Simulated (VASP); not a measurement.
# Sr3Sc2Fe2As2O5 with r2SCAN: from relaxation to properties, part 7 of 8

Aim: relax Sr3Sc2Fe2As2O5 with r2SCAN, compute its properties on that cell and hold them against experiment. The start is a computed cell from the Materials Project.

VASP 6.6.1; r2SCAN, spin-polarised from a ferromagnetic start; plane waves and PAW (Sr_sv, Sc_sv, Fe, As, O).

Still holding for the runs below: The magnetic state follows from one typed start and may not be the lowest.

So far, moment of the cell, from the last line of the log (μB): step 2 (relaxing cell and atoms (r2SCAN)) 7.11; step 6 (density of states (r2SCAN)) 7.02. The relaxed cell has a = 4.087, c = 27.451 Å (conventional setting).

## Step 7: Field gradients at the nuclei (r2SCAN)

Field gradients probe how far the charge around each nucleus departs from cubic symmetry; LASPH keeps the non-spherical terms inside the spheres.

INCAR reads:

```
SYSTEM = Sr3Sc2Fe2As2O5
PREC = Accurate
ENCUT = 520
EDIFF = 1E-07
NELM = 100
ISMEAR = 0
SIGMA = 0.05
LREAL = .FALSE.
ALGO = Normal
METAGGA = R2SCAN
LASPH = .TRUE.
NBANDS = 79
ISPIN = 2
MAGMOM = 0 0.009 0.009 0.005 0.005 3.267 3.267 0.072 0.072 0.008 0.008 0.008 0.008 0.005
LMAXMIX = 4
LORBIT = 11
LWAVE = .FALSE.
LCHARG = .FALSE.
KPAR = 8
LEFG = .TRUE.
```

POSCAR reads:

```
Sr3Sc2Fe2As2O5
1.0
    0.0000000000     -4.0866801128      0.0000000000
   -4.0866801128      0.0000000000      0.0000000000
    2.0433400564     -2.0433400564    -13.7254649647
Sr Sc Fe As O
3 2 2 2 5
Direct
    0.5000000000      0.5000000000      0.0000000000
    0.6367726140      0.3632273860      0.7264547721
    0.3632273860      0.6367726140      0.2735452279
    0.9277614700      0.0722385300      0.1444770599
    0.0722385300      0.9277614700      0.8555229401
    0.7500000000      0.7500000000      0.5000000000
    0.2500000000      0.2500000000      0.5000000000
    0.8031938149      0.1968061851      0.3936123702
    0.1968061851      0.8031938149      0.6063876298
    0.9182618949      0.5817381051      0.1634762102
    0.4182618949      0.0817381051      0.1634762102
    0.0817381051      0.4182618949      0.8365237898
    0.5817381051      0.9182618949      0.8365237898
    0.0000000000      0.0000000000      0.0000000000
```

KPOINTS reads:

```
Automatic mesh
0
Gamma
7 7 7
0 0 0
```

PAW data sets: Sr_sv, Sc_sv, Fe, As and O (PBE family, release 64).

The run is started by

```sh
$ mpirun -np 8 vasp_std
```

The program printed:

```text
[... set-up lines as in an earlier step ...]
 entering main loop
       N       E                     dE             d eps       ncg     rms          rms(c)
DAV:   1     0.139871845903E+04    0.13987E+04   -0.46857E+04 12640   0.142E+03
DAV:   2     0.219676726050E+02   -0.13768E+04   -0.13002E+04 12640   0.461E+02
DAV:   3    -0.212920193786E+03   -0.23489E+03   -0.22478E+03 17786   0.185E+02
DAV:   4    -0.239126330556E+03   -0.26206E+02   -0.25586E+02 21680   0.700E+01
DAV:   5    -0.241148884323E+03   -0.20226E+01   -0.19226E+01 24040   0.156E+01    0.470E+01
DAV:   6    -0.229732540326E+03    0.11416E+02   -0.24894E+02 20242   0.936E+01    0.977E+01
DAV:   7    -0.188525901976E+03    0.41207E+02   -0.12034E+02 19200   0.645E+01    0.199E+01
DAV:   8    -0.190735826792E+03   -0.22099E+01   -0.16384E+01 20608   0.174E+01    0.135E+01
DAV:   9    -0.190449805814E+03    0.28602E+00   -0.15162E+00 19354   0.855E+00    0.677E+00
DAV:  10    -0.190424053385E+03    0.25752E-01   -0.77793E-01 20416   0.663E+00    0.246E+00
DAV:  11    -0.190443085937E+03   -0.19033E-01   -0.27216E-01 18560   0.333E+00    0.145E+00
DAV:  12    -0.190449009097E+03   -0.59232E-02   -0.40931E-02 20688   0.109E+00    0.772E-01
DAV:  13    -0.190451937054E+03   -0.29280E-02   -0.75093E-03 20200   0.546E-01    0.688E-01
DAV:  14    -0.190450070235E+03    0.18668E-02   -0.32601E-03 20048   0.568E-01    0.323E-01
DAV:  15    -0.190449950952E+03    0.11928E-03   -0.96654E-04 22608   0.184E-01    0.251E-01
DAV:  16    -0.190449713870E+03    0.23708E-03   -0.24787E-04 22128   0.158E-01    0.172E-01
DAV:  17    -0.190449519430E+03    0.19444E-03   -0.28507E-04 20432   0.176E-01    0.798E-02
DAV:  18    -0.190449479207E+03    0.40224E-04   -0.31367E-04 21152   0.114E-01    0.323E-02
DAV:  19    -0.190449481211E+03   -0.20045E-05   -0.86005E-05 21432   0.489E-02    0.145E-02
DAV:  20    -0.190449481460E+03   -0.24817E-06   -0.13440E-05 20712   0.328E-02    0.768E-03
DAV:  21    -0.190449481928E+03   -0.46839E-06   -0.78496E-06 20304   0.170E-02    0.308E-03
DAV:  22    -0.190449481966E+03   -0.37768E-07   -0.58125E-07 17928   0.400E-03
ion   1
     0.0000000    -0.0000000     0.0000000    -0.2625657     0.0000000    -0.0000000
     0.0000516    -0.0000000     0.0000000    -0.2625657     0.0000000    -0.0000000
     0.0000711    -0.0000000     0.0000000    -0.2625657     0.0000000    -0.0000000
     0.0000979    -0.0000000     0.0000000    -0.2625657     0.0000000    -0.0000000
     0.0001348    -0.0000000     0.0000000    -0.2625657     0.0000000    -0.0000000

     0.0000000    -0.0000000     0.0000000    -7.4556639     0.0000000    -0.0000000
     0.0000516    -0.0000000     0.0000000    -7.4552128     0.0000000    -0.0000000
     0.0000711    -0.0000000     0.0000000    -7.4549651     0.0000000    -0.0000000
     0.0000979    -0.0000000     0.0000000    -7.4545667     0.0000000    -0.0000000
     0.0001348    -0.0000000     0.0000000    -7.4539289     0.0000000    -0.0000000

ion   2
     0.0000000    -0.0000000    -0.0000000    -0.0621463     0.0000000     0.0000000
     0.0000516    -0.0000000    -0.0000000    -0.0621463     0.0000000     0.0000000
     0.0000711    -0.0000000    -0.0000000    -0.0621463     0.0000000     0.0000000
     0.0000979    -0.0000000    -0.0000000    -0.0621463     0.0000000     0.0000000
     0.0001348    -0.0000000    -0.0000000    -0.0621463     0.0000000     0.0000000

     0.0000000    -0.0000000    -0.0000000     1.9819432     0.0000000     0.0000000
     0.0000516    -0.0000000    -0.0000000     1.9818010     0.0000000     0.0000000
     0.0000711    -0.0000000    -0.0000000     1.9817231     0.0000000     0.0000000
     0.0000979    -0.0000000    -0.0000000     1.9815978     0.0000000     0.0000000
     0.0001348    -0.0000000    -0.0000000     1.9813972     0.0000000     0.0000000

ion   3
     0.0000000    -0.0000000    -0.0000000    -0.0621463    -0.0000000    -0.0000000
     0.0000516    -0.0000000    -0.0000000    -0.0621463    -0.0000000    -0.0000000
     0.0000711    -0.0000000    -0.0000000    -0.0621463    -0.0000000    -0.0000000
     0.0000979    -0.0000000    -0.0000000    -0.0621463    -0.0000000    -0.0000000
     0.0001348    -0.0000000    -0.0000000    -0.0621463    -0.0000000    -0.0000000

     0.0000000    -0.0000000    -0.0000000     1.9819432    -0.0000000    -0.0000000
     0.0000516    -0.0000000    -0.0000000     1.9818010    -0.0000000    -0.0000000
     0.0000711    -0.0000000    -0.0000000     1.9817231    -0.0000000    -0.0000000
     0.0000979    -0.0000000    -0.0000000     1.9815978    -0.0000000    -0.0000000
     0.0001348    -0.0000000    -0.0000000     1.9813972    -0.0000000    -0.0000000

ion   4
     0.0000000     0.0000000     0.0000000    -1.5155831    -0.0000000    -0.0000000
     0.0000413     0.0000000     0.0000000    -1.5155831    -0.0000000    -0.0000000
     0.0000569     0.0000000     0.0000000    -1.5155831    -0.0000000    -0.0000000
     0.0000784     0.0000000     0.0000000    -1.5155831    -0.0000000    -0.0000000
     0.0001079     0.0000000     0.0000000    -1.5155831    -0.0000000    -0.0000000

     0.0000000     0.0000000     0.0000000   -55.2012937     0.0000000    -0.0000000
     0.0000413     0.0000000     0.0000000   -55.2009034     0.0000000    -0.0000000
     0.0000569     0.0000000     0.0000000   -55.2006740     0.0000000    -0.0000000
     0.0000784     0.0000000     0.0000000   -55.2002967     0.0000000    -0.0000000
     0.0001079     0.0000000     0.0000000   -55.1996800     0.0000000    -0.0000000

ion   5
     0.0000000     0.0000000    -0.0000000    -1.5155831     0.0000000     0.0000000
     0.0000413     0.0000000    -0.0000000    -1.5155831     0.0000000     0.0000000
     0.0000569     0.0000000    -0.0000000    -1.5155831     0.0000000     0.0000000
     0.0000784     0.0000000    -0.0000000    -1.5155831     0.0000000     0.0000000
     0.0001079     0.0000000    -0.0000000    -1.5155831     0.0000000     0.0000000

     0.0000000     0.0000000     0.0000000   -55.2012937     0.0000000     0.0000000
     0.0000413     0.0000000     0.0000000   -55.2009034     0.0000000     0.0000000
     0.0000569     0.0000000     0.0000000   -55.2006740     0.0000000     0.0000000
     0.0000784     0.0000000     0.0000000   -55.2002967     0.0000000     0.0000000
     0.0001079     0.0000000     0.0000000   -55.1996800     0.0000000     0.0000000

ion   6
     0.0000000    -0.0000000    -0.0000000    -6.4080312     0.0000000    -0.0000000
     0.0000445    -0.0000000    -0.0000000    -6.4080312     0.0000000    -0.0000000
     0.0000605    -0.0000000    -0.0000000    -6.4080311     0.0000000    -0.0000000
     0.0000823    -0.0000000    -0.0000000    -6.4080310     0.0000000    -0.0000000
     0.0001120    -0.0000000    -0.0000000    -6.4080309     0.0000000    -0.0000000

     0.0000000    -0.0000000    -0.0000000   -39.0638680     0.0000000    -0.0000000
     0.0000445    -0.0000000    -0.0000000   -39.0637670     0.0000000    -0.0000000
     0.0000605    -0.0000000    -0.0000000   -39.0637137     0.0000000    -0.0000000
     0.0000823    -0.0000000    -0.0000000   -39.0636293     0.0000000    -0.0000000
     0.0001120    -0.0000000    -0.0000000   -39.0634970     0.0000000    -0.0000000

ion   7
     0.0000000    -0.0000000    -0.0000000    -6.4080312     0.0000000     0.0000000
     0.0000445    -0.0000000    -0.0000000    -6.4080312     0.0000000     0.0000000
     0.0000605    -0.0000000    -0.0000000    -6.4080311     0.0000000     0.0000000
     0.0000823    -0.0000000    -0.0000000    -6.4080310     0.0000000     0.0000000
     0.0001120    -0.0000000    -0.0000000    -6.4080309     0.0000000     0.0000000

     0.0000000    -0.0000000    -0.0000000   -39.0638680     0.0000000     0.0000000
     0.0000445    -0.0000000    -0.0000000   -39.0637670     0.0000000     0.0000000
     0.0000605    -0.0000000    -0.0000000   -39.0637137     0.0000000     0.0000000
     0.0000823    -0.0000000    -0.0000000   -39.0636293     0.0000000     0.0000000
     0.0001120    -0.0000000    -0.0000000   -39.0634970     0.0000000     0.0000000

ion   8
     0.0000000    -0.0000000    -0.0000000     0.5345615     0.0000000    -0.0000000
     0.0000490    -0.0000000    -0.0000000     0.5345615     0.0000000    -0.0000000
     0.0000675    -0.0000000    -0.0000000     0.5345615     0.0000000    -0.0000000
     0.0000929    -0.0000000    -0.0000000     0.5345615     0.0000000    -0.0000000
     0.0001280    -0.0000000    -0.0000000     0.5345615     0.0000000    -0.0000000

     0.0000000    -0.0000000    -0.0000000    28.4140785     0.0000000    -0.0000000
     0.0000490    -0.0000000    -0.0000000    28.4130043     0.0000000    -0.0000000
     0.0000675    -0.0000000    -0.0000000    28.4124014     0.0000000    -0.0000000
     0.0000929    -0.0000000    -0.0000000    28.4114239     0.0000000    -0.0000000
     0.0001280    -0.0000000    -0.0000000    28.4098469     0.0000000    -0.0000000

ion   9
     0.0000000    -0.0000000     0.0000000     0.5345615     0.0000000     0.0000000
     0.0000490    -0.0000000     0.0000000     0.5345615     0.0000000     0.0000000
     0.0000675    -0.0000000     0.0000000     0.5345615     0.0000000     0.0000000
     0.0000929    -0.0000000     0.0000000     0.5345615     0.0000000     0.0000000
     0.0001280    -0.0000000     0.0000000     0.5345615     0.0000000     0.0000000

     0.0000000    -0.0000000    -0.0000000    28.4140785     0.0000000     0.0000000
     0.0000490    -0.0000000    -0.0000000    28.4130043     0.0000000     0.0000000
     0.0000675    -0.0000000    -0.0000000    28.4124014     0.0000000     0.0000000
     0.0000929    -0.0000000    -0.0000000    28.4114239     0.0000000     0.0000000
     0.0001280    -0.0000000    -0.0000000    28.4098469     0.0000000     0.0000000

ion  10
     0.0000000    -0.0000000     0.0000000    -8.1808949    -0.0000000     2.9208910
     0.0000293    -0.0000000     0.0000000    -8.1808948    -0.0000000     2.9208910
     0.0000403    -0.0000000     0.0000000    -8.1808947    -0.0000000     2.9208909
     0.0000555    -0.0000000     0.0000000    -8.1808947    -0.0000000     2.9208909
     0.0000765    -0.0000000     0.0000000    -8.1808945    -0.0000000     2.9208909

     0.0000000    -0.0000000     0.0000000   -22.1831977    -0.0000000     6.2198381
     0.0000293    -0.0000000     0.0000000   -22.1831924    -0.0000000     6.2198368
     0.0000403    -0.0000000     0.0000000   -22.1831888    -0.0000000     6.2198360
     0.0000555    -0.0000000     0.0000000   -22.1831828    -0.0000000     6.2198346
     0.0000765    -0.0000000     0.0000000   -22.1831726    -0.0000000     6.2198322

ion  11
     0.0000000    -0.0000000    -0.0000000    -8.1808949    -0.0000000    -2.9208910
     0.0000293    -0.0000000    -0.0000000    -8.1808948    -0.0000000    -2.9208910
     0.0000403    -0.0000000    -0.0000000    -8.1808947    -0.0000000    -2.9208909
     0.0000555    -0.0000000    -0.0000000    -8.1808947    -0.0000000    -2.9208909
     0.0000765    -0.0000000    -0.0000000    -8.1808945    -0.0000000    -2.9208909

     0.0000000    -0.0000000    -0.0000000   -22.1831977    -0.0000000    -6.2198381
     0.0000293    -0.0000000    -0.0000000   -22.1831924    -0.0000000    -6.2198368
     0.0000403    -0.0000000    -0.0000000   -22.1831888    -0.0000000    -6.2198360
     0.0000555    -0.0000000    -0.0000000   -22.1831828    -0.0000000    -6.2198346
     0.0000765    -0.0000000    -0.0000000   -22.1831726    -0.0000000    -6.2198322

ion  12
     0.0000000    -0.0000000     0.0000000    -8.1808949    -0.0000000     2.9208910
     0.0000293    -0.0000000     0.0000000    -8.1808948    -0.0000000     2.9208910
     0.0000403    -0.0000000     0.0000000    -8.1808947    -0.0000000     2.9208909
     0.0000555    -0.0000000     0.0000000    -8.1808947    -0.0000000     2.9208909
     0.0000765    -0.0000000     0.0000000    -8.1808945    -0.0000000     2.9208909

     0.0000000    -0.0000000     0.0000000   -22.1831977    -0.0000000     6.2198381
     0.0000293    -0.0000000     0.0000000   -22.1831924    -0.0000000     6.2198368
     0.0000403    -0.0000000     0.0000000   -22.1831888    -0.0000000     6.2198360
     0.0000555    -0.0000000     0.0000000   -22.1831828    -0.0000000     6.2198346
     0.0000765    -0.0000000     0.0000000   -22.1831726    -0.0000000     6.2198322

ion  13
     0.0000000    -0.0000000     0.0000000    -8.1808949    -0.0000000    -2.9208910
     0.0000293    -0.0000000     0.0000000    -8.1808948    -0.0000000    -2.9208910
     0.0000403    -0.0000000     0.0000000    -8.1808947    -0.0000000    -2.9208909
     0.0000555    -0.0000000     0.0000000    -8.1808947    -0.0000000    -2.9208909
     0.0000765    -0.0000000     0.0000000    -8.1808945    -0.0000000    -2.9208909

     0.0000000    -0.0000000     0.0000000   -22.1831977    -0.0000000    -6.2198381
     0.0000293    -0.0000000     0.0000000   -22.1831924    -0.0000000    -6.2198368
     0.0000403    -0.0000000     0.0000000   -22.1831888    -0.0000000    -6.2198360
     0.0000555    -0.0000000     0.0000000   -22.1831828    -0.0000000    -6.2198346
     0.0000765    -0.0000000     0.0000000   -22.1831726    -0.0000000    -6.2198322

ion  14
     0.0000000    -0.0000000     0.0000000     7.7956140    -0.0000000     0.0000000
     0.0000293    -0.0000000     0.0000000     7.7956140    -0.0000000     0.0000000
     0.0000403    -0.0000000     0.0000000     7.7956139    -0.0000000     0.0000000
     0.0000555    -0.0000000     0.0000000     7.7956139    -0.0000000     0.0000000
     0.0000765    -0.0000000     0.0000000     7.7956137    -0.0000000     0.0000000

     0.0000000    -0.0000000     0.0000000    19.3965379    -0.0000000     0.0000000
     0.0000293    -0.0000000     0.0000000    19.3965335    -0.0000000     0.0000000
     0.0000403    -0.0000000     0.0000000    19.3965306    -0.0000000     0.0000000
     0.0000555    -0.0000000     0.0000000    19.3965256    -0.0000000     0.0000000
     0.0000765    -0.0000000     0.0000000    19.3965172    -0.0000000     0.0000000

   1 F= -.19044948E+03 E0= -.19044689E+03  d E =-.519196E-02  mag=     7.1069
```

Wall time 9.2 min (8 MPI ranks of Intel Xeon 6975P-C (Granite Rapids), shared host); peak memory 9.2 GiB.

(Continued in part 8 of 8.)

[Lines on the potential files, build, host, timing and source positions are cut from VASP's logs without a mark.]

[Logs are printed without paths, hosts, clocks, repeated set-up lines and the standing remarks that a program may print on its own settings, such as how far it seeks lower states.]

[Hosts, paths, dates, database ids (printed as entryN), source tags and the programs' standing remarks are cut or masked in the printed files.]

[A measured line is paired with the nearest computed mode of its activity, which favours agreement.]

[In band tables of VASP the shares of atoms and orbitals are scaled to a sum of 1 inside the atoms' spheres.]
